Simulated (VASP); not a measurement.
All values below come from PBE GGA, VASP's PBE PAW potentials (set 64) (plane waves; VASP).

The input files of a VASP run:

INCAR:
```
ALGO=Normal
EDIFF=1E-02
ENCUT=400
GGA=PE
ISIF=2
ISMEAR=0
LASPH=.TRUE.
LCHARG=.FALSE.
LMAXMIX=6
LREAL=.FALSE.
LWAVE=.FALSE.
NELM=100
PREC=Accurate
SIGMA=0.05
SYSTEM=HfSiO4
```

KPOINTS:
```
K-points
0
Gamma
 5 5 5
0 0 0
```

**POSCAR**
```
HfSiO4
1
   -3.1974040000     3.1974040000     2.9100750000
    3.1974040000    -3.1974040000     2.9100750000
    3.1974040000     3.1974040000    -2.9100750000
Hf Si O
2 2 8
Direct
  0.0000000000   0.0000000000   0.0000000000
  0.7500000000   0.2500000000   0.5000000000
  0.2500000000   0.7500000000   0.5000000000
  0.5000000000   0.5000000000   0.0000000000
  0.1340900000   0.3192000000   0.8148900000
  0.0692000000   0.7543100000   0.6851100000
  0.5043100000   0.3192000000   0.1851100000
  0.0692000000   0.3840900000   0.3148900000
  0.6159100000   0.9308000000   0.6851100000
  0.6808000000   0.8659100000   0.1851100000
  0.2456900000   0.9308000000   0.3148900000
  0.6808000000   0.4956900000   0.8148900000
```

POTCAR, in this order: Hf_pv Si O (PBE.64 set). Program: vasp_std.

What VASP printed:

OSZICAR:
```
       N       E                     dE             d eps       ncg     rms          rms(c)
DAV:   1     0.439093229147E+03    0.43909E+03   -0.37898E+04  1636   0.136E+03
DAV:   2    -0.997995063804E+02   -0.53889E+03   -0.52802E+03  2024   0.363E+02
DAV:   3    -0.124241573170E+03   -0.24442E+02   -0.24383E+02  1880   0.809E+01
DAV:   4    -0.124547894176E+03   -0.30632E+00   -0.30590E+00  2040   0.970E+00
DAV:   5    -0.124552307098E+03   -0.44129E-02   -0.44105E-02  1814   0.106E+00    0.873E+01
DAV:   6    -0.107776690703E+03    0.16776E+02   -0.75303E+01  1899   0.411E+01    0.692E+01
DAV:   7    -0.107802020508E+03   -0.25330E-01   -0.42804E+00  2016   0.934E+00    0.419E+01
DAV:   8    -0.107816283082E+03   -0.14263E-01   -0.60065E-01  1934   0.422E+00    0.950E+00
DAV:   9    -0.107782946449E+03    0.33337E-01   -0.20171E-01  1806   0.213E+00    0.186E+00
DAV:  10    -0.107782778475E+03    0.16797E-03   -0.59932E-03  1075   0.496E-01
   1 F= -.10778278E+03 E0= -.10778278E+03  d E =-.678038E-14
```

**OUTCAR**
```
------------------------ aborting loop because EDIFF is reached ----------------------------------------
  FORCE on cell =-STRESS in cart. coord.  units (eV):
  Direction    XX          YY          ZZ          XY          YZ          ZX
  --------------------------------------------------------------------------------------
  Total       16.0393492     16.0393492     18.8243673      0.0000000     -0.0000000      0.0000000
  in kB      215.9424994    215.9424994    253.4380210      0.0000000     -0.0000000      0.0000000
  external PRESSURE =     228.4410066 kB  Pullay stress =       0.0000000 kB
  volume of cell :      119.00
      direct lattice vectors                 reciprocal lattice vectors
    -3.197404000  3.197404000  2.910075000     0.000000000  0.156376861  0.171816878
     3.197404000 -3.197404000  2.910075000     0.156376861  0.000000000  0.171816878
     3.197404000  3.197404000 -2.910075000     0.156376861  0.156376861  0.000000000
 POSITION                                       TOTAL-FORCE (eV/Angst)
 -----------------------------------------------------------------------------------
      0.00000      0.00000      0.00000         0.000000     -0.000000     -0.000000
      0.00000      3.19740      1.45504         0.000000     -0.000000     -0.000000
      3.19740      0.00000      1.45504         0.000000     -0.000000     -0.000000
      0.00000      0.00000      2.91007         0.000000     -0.000000     -0.000000
      3.19740      2.01366     -1.05228         0.000000     -0.814026     -0.456969
      4.38115      0.00000      0.40275         0.814026     -0.000000     -0.456969
      0.00000      1.18374      1.85779         0.000000      0.814026     -0.456969
      2.01366      0.00000      0.40275        -0.814026     -0.000000     -0.456969
      3.19740      1.18374      2.50732         0.000000      0.814026      0.456969
      1.18374     -0.00000      3.96236         0.814026     -0.000000      0.456969
      3.19740     -1.18374      2.50732         0.000000     -0.814026      0.456969
      2.01366      3.19740      1.05228        -0.814026     -0.000000      0.456969
 -----------------------------------------------------------------------------------
    total drift:                                0.000000     -0.000000      0.000000
  FREE ENERGIE OF THE ION-ELECTRON SYSTEM (eV)
  ---------------------------------------------------
  free  energy   TOTEN  =      -107.7827784747 eV

  energy  without entropy=     -107.7827784747  energy(sigma->0) =     -107.78277847
```
(Selected blocks of OUTCAR.)

At this cut-off the stress carries a Pulay error, which pulls relaxed volumes low.

The structure comes from a computed database's HfSiO4 entry; how it stands against other phases isn't given here. The cell was scaled down from that entry's and not relaxed, so the large positive pressure comes mainly from this compression, not from the Pulay error. The run is one of a series of settings (EDIFF = 1E-02 against the base run), some of them coarse on purpose.
